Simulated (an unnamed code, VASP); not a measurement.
# Al30Si12AsO71 (amorphous 46SiO2-54Al2O3 (mol %)) in two plane-wave programs, part 2 of 2

One calculation is typed for both programs; each brings its own data sets. How far apart do they land? Of the first pair: The structure shown is the start of the unnamed-code relaxation below; VASP solves that cell, so the two are compared at the walk's first step.

VASP 6.6.1 and the unnamed code.

So far: Starting point; the unnamed code: relaxation, PBE.

## Step 3: VASP: single point, PBE, start cell, pair 1

Level of this step: PBE, spin-polarised from a ferromagnetic start; plane waves and PAW (As, Si, Al, O) (VASP).

The same cell, functional, mesh and smearing now go to VASP, with its own data sets.

Lines of VASP's logs that name or quote its potential files are left out.

The input, INCAR:

```
SYSTEM = Al30Si12AsO71
PREC = Accurate
ENCUT = 520
EDIFF = 1E-06
NELM = 200
ISMEAR = -1
SIGMA = 0.025
LREAL = Auto
ALGO = Normal
GGA = PE
NBANDS = 368
ISPIN = 2
MAGMOM = 0.1 0 -0 0 0 0 0 0 0 -0 0 0 0 0 -0 0 0 0 0 0 0 -0 0 0 0 0 0 0 0 0 0 0 0 0 0 0 0 0 0 0 0 0 0 0 0 0 0 0 0 0 0 0 0.01 0 0 0 0 0 -0 0 0 0 0 0 0 0 0.01 0 0 -0 0 0 0.01 0 0 -0 0 0 0 0 -0 0 0 0 0.06 0 0.01 0 0 0 0 0 0 0 0 0 0 0 0.01 0 0 0 0 0 -0 0 0 0 0.18 0.01 0 0.25 0 0
LORBIT = 11
LWAVE = .FALSE.
LCHARG = .FALSE.
ISIF = 2
LASPH = .TRUE.
GGA_COMPAT = .FALSE.
NCORE = 4
```

The input, POSCAR:

```
Al30Si12AsO71
1.0
   11.2458000000      0.0000000000      0.0000000000
    0.0000000000     11.2458000000      0.0000000000
    0.0000000000      0.0000000000     11.2458000000
As Si Al O
1 12 30 71
Direct
    0.0589998044      0.6775685145      0.0319408135
    0.9995109285      0.3874690996      0.4346956197
[... 4 atom lines left out ...]
    0.8155489160      0.0006580234      0.2105319319
[... 2 atom lines left out ...]
    0.2780415800      0.6429867150      0.1748297142
[... 1 atom line left out ...]
    0.7040939729      0.5033523627      0.1714417827
    0.6960909851      0.7023333155      0.8400380587
    0.3584716072      0.8340180334      0.7864980704
    0.2428195415      0.3864820644      0.3167493642
[... 2 atom lines left out ...]
    0.1884792545      0.6500204521      0.6655907094
[... 2 atom lines left out ...]
    0.8468494905      0.6108680574      0.9881289015
    0.2189261769      0.9068096534      0.3061676359
[... 1 atom line left out ...]
    0.3276778886      0.0174020523      0.9639598784
[... 2 atom lines left out ...]
    0.0523306479      0.9576375180      0.0542958260
[... 2 atom lines left out ...]
    0.9477227054      0.8137171211      0.6788223159
[... 3 atom lines left out ...]
    0.0951733091      0.3713297409      0.7018175674
[... 3 atom lines left out ...]
    0.8253659144      0.9171868609      0.9297960127
    0.9398086397      0.5500898113      0.7653435060
    0.9384481317      0.8963702004      0.4140568034
    0.8670614807      0.7068505575      0.2554020168
[... 6 atom lines left out ...]
    0.0999128564      0.5342794643      0.7149068986
[... 3 atom lines left out ...]
    0.1080136584      0.2860089989      0.8533585872
    0.7858934002      0.5849383770      0.8300165395
    0.0972807626      0.4342332248      0.3404915613
[... 4 atom lines left out ...]
    0.8634512440      0.8622507959      0.2643831475
[... 1 atom line left out ...]
    0.2478169628      0.7606484199      0.2472122926
[... 1 atom line left out ...]
    0.9226111081      0.7164007896      0.4102064771
[... 2 atom lines left out ...]
    0.7908819293      0.4885735119      0.0575503744
    0.2988671326      0.8756335699      0.9205125469
[... 3 atom lines left out ...]
    0.7480036992      0.6137580252      0.2546639634
[... 1 atom line left out ...]
    0.3054473670      0.5387522453      0.2873517224
[... 2 atom lines left out ...]
    0.1488111117      0.9752885522      0.1759412403
[... 2 atom lines left out ...]
    0.3257393871      0.6777018976      0.7477902862
[... 1 atom line left out ...]
    0.3824983549      0.6519767380      0.0746411994
[... 2 atom lines left out ...]
    0.0977075886      0.8927688559      0.4167333582
    0.9933041669      0.6071600064      0.9166266517
[... 1 atom line left out ...]
    0.8904124206      0.9719184051      0.0751925163
[... 2 atom lines left out ...]
    0.0734941045      0.0796386206      0.9617279340
[... 3 atom lines left out ...]
    0.9337085845      0.3959700510      0.7392537659
    0.9420761529      0.2742534991      0.0288641093
[... 3 atom lines left out ...]
    0.9412225008      0.6667111277      0.1213786480
    0.0996638745      0.7816962777      0.6595262231
[... 4 atom lines left out ...]
    0.9015899269      0.6597396361      0.6426577033
[... 3 atom lines left out ...]
    0.0727026979      0.8143306835      0.9990129648
    0.9170001245      0.9152394672      0.7975421935
    0.7803624464      0.7610396770      0.9539828203
    0.1647281652      0.6002863291      0.0919009764
[... 1 atom line left out ...]
    0.2834658272      0.1051770439      0.8257927404
```

The input, KPOINTS:

```
Automatic mesh
0
Gamma
1 1 1
0 0 0
```

PAW data sets: As, Si, Al and O (PBE family, release 64).

On the command line:

```bash
mpirun -np 16 vasp_gam
```

Numbers of over 12 decimals in the logs are rounded to 6 here.

Log:

```text
[banner, memory and clock lines left out]
running   16 mpi-ranks, on    1 nodes
[...]
LDA part: xc-table for (Slater+PW92), standard interpolation
 POSCAR, INCAR and KPOINTS ok, starting setup
[...]
entering main loop
       N       E                     dE             d eps       ncg     rms          rms(c)
DAV:   1     0.497633263220E+04    0.49763E+04   -0.33250E+05  1496   0.151E+03
DAV:   2    -0.513860139590E+03   -0.54902E+04   -0.53086E+04  1816   0.363E+02
DAV:   3    -0.959111400776E+03   -0.44525E+03   -0.44184E+03  1736   0.109E+02
DAV:   4    -0.968078258097E+03   -0.89669E+01   -0.89096E+01  1752   0.168E+01
[...]
DAV:  18    -0.841817587290E+03    0.75394E-05   -0.16330E-05  1752   0.116E-02    0.851E-03
DAV:  19    -0.841817588104E+03   -0.81430E-06   -0.10173E-05  1760   0.837E-03    0.555E-03
DAV:  20    -0.841817588560E+03   -0.45517E-06   -0.41266E-06  1536   0.513E-03
   1 F= -.84181759E+03 E0= -.84181439E+03  d E =-.638854E-02  mag=     0.9437
```

From OUTCAR (step 3):

```text
  Total       38.9795073     21.1558309    -14.6138018     17.0623793      0.9317378    -11.5232120
  in kB       43.9112562     23.8325001    -16.4627631     19.2211385      1.0496228    -12.9811470
  external PRESSURE =      17.0936644 kB  Pullay stress =       0.0000000 kB

 POSITION                                       TOTAL-FORCE (eV/Angst)
 -----------------------------------------------------------------------------------
      0.66350      7.61980      0.35920         1.973088     -0.275719     -0.933167
[...]
4        0.653   0.986   0.000   1.639
    5        0.650   0.982   0.000   1.632
    6        0.647   0.957   0.000   1.604
    7        0.601   0.848   0.000   1.449
    8        0.636   0.950   0.000   1.586
    9        0.641   0.967   0.000   1.608
   10        0.644   0.945   0.000   1.588
   11        0.620   0.918   0.000   1.538
   12        0.657   1.010   0.000   1.667
   13        0.648   0.934   0.000   1.582
   14        0.338   0.412   0.000   0.749
   15        0.339   0.418   0.000   0.757
[...]
--------------------------------------------------
tot        129.003 283.248   0.537 412.789

 magnetization (x)
# of ion       s       p       d       tot
------------------------------------------
    1        0.083   0.014   0.008   0.104
    2        0.001   0.000   0.000   0.001
    3        0.002   0.001   0.000   0.003
    4        0.001   0.000   0.000   0.001
    5        0.001   0.000   0.000   0.001
    6        0.002   0.000   0.000   0.002
    7        0.004   0.001   0.000   0.005
    8        0.001   0.000   0.000   0.001
    9        0.003   0.001   0.000   0.003
   10        0.011   0.006   0.000   0.017
   11        0.001   0.000   0.000   0.001
   12        0.001  -0.000   0.000   0.001
   13        0.005   0.001   0.000   0.005
[...]
--------------------------------------------------
tot          0.345   0.119   0.008   0.472

[... 3 further parts left out ...]
[key lines of the parts left out:]
E-fermi :   5.8115
```

The run ends at a pressure of 1.71 GPa, with forces up to 5.4 eV/Å.

## Step 4: Differences

Known differences besides the potentials themselves: VASP starts from the moments at which the unnamed code ended; the data sets hold 579 valence electrons in the unnamed code (on its default PAW (the set named soft_2) files) and 569 in VASP; the cutoff is 420 eV in the unnamed code and 520 eV in VASP (PREC = Accurate, projectors in real space). Total energies have different zeros and are not compared.

Forces on 7 of the 114 atoms, those with the largest forces and the largest differences (eV/Å; atoms numbered as in POSCAR):

| atom | unnamed code x, y, z | VASP x, y, z |
| --- | --- | --- |
| As1 | 1.851, -0.103, -0.841 | 1.973, -0.276, -0.933 |
| Si10 | 1.272, 0.087, 0.922 | 1.259, 0.011, 0.885 |
| Al21 | -1.499, -0.425, -0.498 | -1.498, -0.422, -0.510 |
| O85 | -1.681, -1.512, -2.130 | -1.895, -1.712, -2.478 |
| O99 | -2.320, -0.363, 1.546 | -2.729, -0.386, 1.857 |
| O109 | 0.235, 4.449, -1.295 | 0.277, 5.185, -1.435 |
| O112 | 2.985, -3.203, 2.052 | 3.427, -3.507, 2.318 |

The forces differ by 68 meV/Å r.m.s., which is 12.7 % of the r.m.s. force of 0.534 eV/Å (both taken over all components). Moments aren't recorded for both runs of this pair, so they may hold unlike magnetic states.

## Step 5: unnamed code: relaxation, PBE

This run makes the geometry at which the two programs are then compared.

The structure compared here is the end of the unnamed-code relaxation.

This is the run of step 2 again, met here at its other cell.

## Step 6: VASP: single point, PBE, relaxed atoms in a fixed cell, pair 2

The same cell, functional, mesh and smearing now go to VASP, with its own data sets.

INCAR is that of step 3.

The input, POSCAR:

```
Al30Si12AsO71
1.0
   11.2458000000      0.0000000000      0.0000000000
    0.0000000000     11.2458000000      0.0000000000
    0.0000000000      0.0000000000     11.2458000000
As Si Al O
1 12 30 71
Direct
    0.0840000000      0.6903500000      0.0189100000
    0.9996900000      0.3872700000      0.4346200000
[... 4 atom lines left out ...]
    0.8122500000      0.0034800000      0.2121900000
[... 2 atom lines left out ...]
    0.2816400000      0.6326900000      0.1800700000
[... 1 atom line left out ...]
    0.7110500000      0.5057900000      0.1687800000
    0.6968700000      0.7017600000      0.8412100000
    0.3569900000      0.8334800000      0.7872400000
    0.2424200000      0.3842700000      0.3181300000
[... 2 atom lines left out ...]
    0.1895400000      0.6492700000      0.6647200000
[... 2 atom lines left out ...]
    0.8550800000      0.6144100000      0.9865400000
    0.2214700000      0.9021200000      0.3036100000
[... 1 atom line left out ...]
    0.3260800000      0.0155300000      0.9648500000
[... 2 atom lines left out ...]
    0.0448400000      0.9725800000      0.0589600000
[... 2 atom lines left out ...]
    0.9481900000      0.8152000000      0.6754600000
[... 3 atom lines left out ...]
    0.0940200000      0.3714500000      0.7009400000
[... 3 atom lines left out ...]
    0.8301400000      0.9158300000      0.9301100000
    0.9379400000      0.5512500000      0.7582700000
    0.9401100000      0.8974800000      0.4113500000
    0.8777400000      0.7093400000      0.2501100000
[... 6 atom lines left out ...]
    0.0992000000      0.5337400000      0.7096300000
[... 3 atom lines left out ...]
    0.1054900000      0.2914800000      0.8538200000
    0.7877100000      0.5859200000      0.8279800000
    0.0977200000      0.4335700000      0.3408100000
[... 4 atom lines left out ...]
    0.8692200000      0.8647100000      0.2601800000
[... 1 atom line left out ...]
    0.2474100000      0.7551700000      0.2435600000
[... 1 atom line left out ...]
    0.9266200000      0.7170200000      0.4068600000
[... 2 atom lines left out ...]
    0.7959100000      0.4922300000      0.0537200000
    0.2940400000      0.8734300000      0.9212400000
[... 3 atom lines left out ...]
    0.7585700000      0.6161700000      0.2500800000
[... 1 atom line left out ...]
    0.3123500000      0.5329700000      0.2943400000
[... 2 atom lines left out ...]
    0.1518400000      0.9692600000      0.1721200000
[... 2 atom lines left out ...]
    0.3261500000      0.6768600000      0.7484100000
[... 1 atom line left out ...]
    0.3832300000      0.6456600000      0.0763100000
[... 2 atom lines left out ...]
    0.0995000000      0.8913600000      0.4141100000
    0.9951800000      0.6104800000      0.9062700000
[... 1 atom line left out ...]
    0.8846600000      0.9840400000      0.0768600000
[... 2 atom lines left out ...]
    0.0736900000      0.0881500000      0.9619800000
[... 3 atom lines left out ...]
    0.9318600000      0.3969600000      0.7353300000
    0.9396300000      0.2784300000      0.0309300000
[... 3 atom lines left out ...]
    0.9532900000      0.6694800000      0.1150200000
    0.1003100000      0.7811400000      0.6581100000
[... 4 atom lines left out ...]
    0.9014000000      0.6617700000      0.6381600000
[... 3 atom lines left out ...]
    0.0366300000      0.8368200000      0.9792600000
    0.9123800000      0.9184800000      0.7910300000
    0.7816700000      0.7607000000      0.9544100000
    0.1667300000      0.5723700000      0.1101900000
[... 1 atom line left out ...]
    0.2827600000      0.1049600000      0.8268400000
```

KPOINTS is that of step 3.

On the command line:

```bash
mpirun -np 16 vasp_gam
```

Log:

```text
[... set-up lines as in an earlier step ...]
 entering main loop
       N       E                     dE             d eps       ncg     rms          rms(c)
DAV:   1     0.493350331265E+04    0.49335E+04   -0.33257E+05  1504   0.151E+03
DAV:   2    -0.520526418537E+03   -0.54540E+04   -0.52715E+04  1816   0.362E+02
DAV:   3    -0.960893661374E+03   -0.44037E+03   -0.43686E+03  1744   0.108E+02
DAV:   4    -0.969713791279E+03   -0.88201E+01   -0.87767E+01  1752   0.167E+01
[...]
DAV:  18    -0.844732657466E+03   -0.47037E-05   -0.13036E-04  1672   0.225E-02    0.120E-02
DAV:  19    -0.844732658527E+03   -0.10612E-05   -0.13689E-05  1776   0.954E-03    0.925E-03
DAV:  20    -0.844732658414E+03    0.11260E-06   -0.42731E-06  1664   0.572E-03
   1 F= -.84473266E+03 E0= -.84473266E+03  d E =-.784539E-07  mag=     1.0000
```

OUTCAR, selected parts (step 6):

```text
  Total       18.8688891      5.3156194    -23.8937641     15.7858118     -0.0084344    -13.8263788
  in kB       21.2562108      5.9881599    -26.9168409     17.7830577     -0.0095016    -15.5757141
  external PRESSURE =       0.1091766 kB  Pullay stress =       0.0000000 kB

 POSITION                                       TOTAL-FORCE (eV/Angst)
 -----------------------------------------------------------------------------------
      0.94465      7.76354      0.21266         0.170543     -0.048383      0.020853
[...]
4        0.652   0.988   0.000   1.641
    5        0.649   0.979   0.000   1.629
    6        0.648   0.963   0.000   1.611
    7        0.600   0.860   0.000   1.460
    8        0.635   0.952   0.000   1.587
    9        0.639   0.967   0.000   1.606
   10        0.643   0.950   0.000   1.593
   11        0.619   0.915   0.000   1.534
   12        0.657   1.012   0.000   1.669
   13        0.645   0.937   0.000   1.582
   14        0.336   0.410   0.000   0.746
   15        0.339   0.423   0.000   0.762
[...]
--------------------------------------------------
tot        128.917 282.605   0.246 411.768

 magnetization (x)
# of ion       s       p       d       tot
------------------------------------------
    1        0.126   0.065   0.017   0.209
    2        0.000   0.000   0.000   0.000
    3       -0.000  -0.000   0.000  -0.000
    4        0.000   0.000   0.000   0.000
    5        0.000  -0.000   0.000   0.000
    6        0.000  -0.000   0.000   0.000
    7        0.000   0.000   0.000   0.001
    8        0.000   0.000   0.000   0.000
    9        0.000  -0.000   0.000   0.000
   10       -0.001  -0.001   0.000  -0.002
   11        0.000   0.000   0.000   0.000
   12        0.000  -0.000   0.000  -0.000
   13        0.000   0.000   0.000   0.000
[...]
--------------------------------------------------
tot          0.160   0.598   0.017   0.775

[... 2 parts as in an earlier step ...]

[... 1 further part left out ...]
[key lines of the parts left out:]
E-fermi :   3.2655
```

The run ends at a pressure of 0.01 GPa, with forces up to 0.20 eV/Å.

## Step 7: Side by side

What differs besides the data sets and the points named for the pairs above, as far as they apply: the data sets hold 579 valence electrons in the unnamed code (on its default PAW (the set named soft_2) files) and 569 in VASP; site moments are counted in spheres of each program's own size. Total energies have different zeros and are not compared.

Both answers:

| quantity | unnamed code | VASP | difference |
| --- | --- | --- | --- |
| total moment (μB) | 1.00 | 1.00 | 0.00 |
| moment on O112 (μB) | 0.25 | 0.26 | -0.02 |
| moment on As1 (μB) | 0.10 | 0.21 | -0.11 |
| moment on O109 (μB) | 0.18 | 0.18 | 0.00 |
| moment on O85 (μB) | 0.06 | 0.06 | 0.00 |

Forces on 7 of the 114 atoms, those with the largest forces and the largest differences (eV/Å; atoms numbered as in POSCAR):

| atom | unnamed code x, y, z | VASP x, y, z |
| --- | --- | --- |
| As1 | -0.046, 0.002, 0.018 | 0.171, -0.048, 0.021 |
| Si4 | 0.007, 0.005, 0.007 | 0.082, 0.013, -0.024 |
| O61 | -0.017, -0.006, -0.008 | -0.032, 0.067, 0.030 |
| O85 | -0.006, -0.013, 0.001 | -0.079, -0.059, -0.078 |
| O96 | 0.009, 0.012, -0.005 | -0.004, 0.063, -0.056 |
| O99 | -0.012, 0.001, 0.040 | -0.109, -0.005, 0.107 |
| O109 | 0.011, 0.049, 0.002 | -0.049, 0.193, -0.031 |

The forces differ by 26 meV/Å r.m.s., which is 91.9 % of the r.m.s. force of 0.028 eV/Å (both taken over all components).

## Step 8: What came out

| Item | Value |
| --- | --- |
| r.m.s. force difference (single point, PBE, start cell, pair 1) | 13 % of the r.m.s. force |
| r.m.s. force difference (single point, PBE, relaxed atoms in a fixed cell, pair 2) | 26 meV/Å |

**Reading.** The r.m.s. force difference is 13 % of the r.m.s. force (single point, PBE, start cell, pair 1), beyond the 3 % picked in this series as the mark of a large difference. The data sets hold unlike numbers of valence electrons (579 in the unnamed code and 569 in VASP), so part of the differences may come from the potentials. What causes the difference of the single point, PBE, start cell, pair 1 pair stays open here. What causes the difference of the single point, PBE, relaxed atoms in a fixed cell, pair 2 pair stays open here. Such differences can come from data sets, numerical settings and the points named under the comparisons, not from the functional's error against experiment.

[Lines on the potential files, build, host, timing and source positions are cut from VASP's logs without a mark.]

[Logs are printed without paths, hosts, clocks, repeated set-up lines and the standing remarks that a program may print on its own settings, such as how far it seeks lower states.]

[Hosts, paths, dates, database ids (printed as entryN), source tags and the programs' standing remarks are cut or masked in the printed files.]

[VASP runs that did not converge can be left out without a line of their own.]
